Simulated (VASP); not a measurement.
Input:

```xyz
2
Lattice="0.0000 2.7772 2.7964 2.7786 0.0000 2.7964 2.7786 2.7772 0.0000" Properties=species:S:1:pos:R:3 pbc="T T T"
Ge     0.0000     0.0000     0.0000
Ge     1.4140     1.3886     1.3982
```

All values below come from PBE GGA, VASP's PBE PAW potentials (set 64) (plane waves; VASP 6.6.1). Run with 400 eV cut-off, 7×7×7 Γ-centred mesh, Gaussian smearing of 0.050 eV, potentials Ge_d.

Task: Predict the energy per atom (σ→0), pressure, largest force.

Result: 
```
Property                        Value
---------------------  --------------
energy per atom (σ→0)  -4.456 eV/atom
pressure                     7.13 GPa
largest force              0.321 eV/Å
```

The compound is Ge in the diamond structure. The cell was not relaxed at this level, atoms are displaced from their ideal sites.
